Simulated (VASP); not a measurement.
Output of a VASP run:

### OSZICAR
```
       N       E                     dE             d eps       ncg     rms          rms(c)
DAV:   1     0.162995233977E+03    0.16300E+03   -0.11211E+04   448   0.178E+03
DAV:   2    -0.318936262500E+01   -0.16618E+03   -0.15803E+03   526   0.410E+02
DAV:   3    -0.143959940425E+02   -0.11207E+02   -0.11184E+02   496   0.107E+02
DAV:   4    -0.145367826497E+02   -0.14079E+00   -0.14075E+00   532   0.143E+01
DAV:   5    -0.145387643565E+02   -0.19817E-02   -0.19817E-02   520   0.165E+00    0.864E+00
DAV:   6    -0.119114918991E+02    0.26273E+01   -0.15131E+01   526   0.341E+01    0.457E+00
DAV:   7    -0.117229711676E+02    0.18852E+00   -0.89081E-01   448   0.646E+00    0.171E+00
DAV:   8    -0.116631776436E+02    0.59794E-01   -0.18910E-01   468   0.474E+00    0.451E-01
DAV:   9    -0.116583817902E+02    0.47959E-02   -0.10811E-02   684   0.141E+00    0.128E-01
DAV:  10    -0.116591451653E+02   -0.76338E-03   -0.17230E-03   448   0.346E-01    0.295E-02
DAV:  11    -0.116591363725E+02    0.87928E-05   -0.11277E-04   550   0.106E-01    0.141E-02
DAV:  12    -0.116591350519E+02    0.13206E-05   -0.15967E-05   480   0.546E-02    0.541E-03
DAV:  13    -0.116591351410E+02   -0.89145E-07   -0.20867E-06   478   0.104E-02
   1 F= -.11659135E+02 E0= -.11659135E+02  d E =-.116591E+02
```

### OUTCAR
```
------------------------ aborting loop because EDIFF is reached ----------------------------------------
  FORCE on cell =-STRESS in cart. coord.  units (eV):
  Direction    XX          YY          ZZ          XY          YZ          ZX
  --------------------------------------------------------------------------------------
  Total       -0.0555390     -0.0555390     -0.0555390     -0.0000000      0.0000000     -0.0000000
  in kB       -2.0972994     -2.0972994     -2.0972994     -0.0000000      0.0000000     -0.0000000
  external PRESSURE =      -2.0972994 kB  Pullay stress =       0.0000000 kB
  volume of cell :       42.43
      direct lattice vectors                 reciprocal lattice vectors
     0.000000000  2.768254643  2.768254643    -0.180619222  0.180619222  0.180619222
     2.768254643  0.000000000  2.768254643     0.180619222 -0.180619222  0.180619222
     2.768254643  2.768254643  0.000000000     0.180619222  0.180619222 -0.180619222
 POSITION                                       TOTAL-FORCE (eV/Angst)
 -----------------------------------------------------------------------------------
      1.38413      1.38413      1.38413        -0.000000     -0.000000      0.000000
      4.15238      4.15238      4.15238        -0.000000      0.000000     -0.000000
      0.00000      0.00000      0.00000         0.000000      0.000000      0.000000
 -----------------------------------------------------------------------------------
    total drift:                                0.000000     -0.000000      0.000000
  FREE ENERGIE OF THE ION-ELECTRON SYSTEM (eV)
  ---------------------------------------------------
  free  energy   TOTEN  =       -11.6591351410 eV

  energy  without entropy=      -11.6591351410  energy(sigma->0) =      -11.65913514

 reached required accuracy - stopping structural energy minimisation
```
(Selected blocks of OUTCAR.)

File POSCAR:
```
Na2O
1
    0.0000000000     2.7682546430     2.7682546430
    2.7682546430     0.0000000000     2.7682546430
    2.7682546430     2.7682546430     0.0000000000
Na O
2 1
Direct
  0.2500000000   0.2500000000   0.2500000000
  0.7500000000   0.7500000000   0.7500000000
  1.0000000000   1.0000000000   1.0000000000
```

Write an INCAR and KPOINTS that could have produced this output.

One answer among several that fit: the input of the run itself, PBEsol GGA, plane waves, VASP's PBE PAW potentials (set 64).

INCAR:
```
SYSTEM = Na2O
PREC = Accurate
ENCUT = 520
EDIFF = 1E-6
NELM = 100
ALGO = Normal
LREAL = .FALSE.
LASPH = .TRUE.
ISMEAR = 0
SIGMA = 0.05
GGA = PS
LWAVE = .FALSE.
LCHARG = .FALSE.
IBRION = 2
ISIF = 3
NSW = 60
EDIFFG = -0.02
```

KPOINTS:
```
Automatic
0
gamma
  6 6 6
0 0 0
```

POTCAR, in this order: Na_pv O (PBE.64 set). Program: vasp_std.

The compound is Na2O in the antifluorite structure. It was relaxed first. The start is the result of an earlier pass.
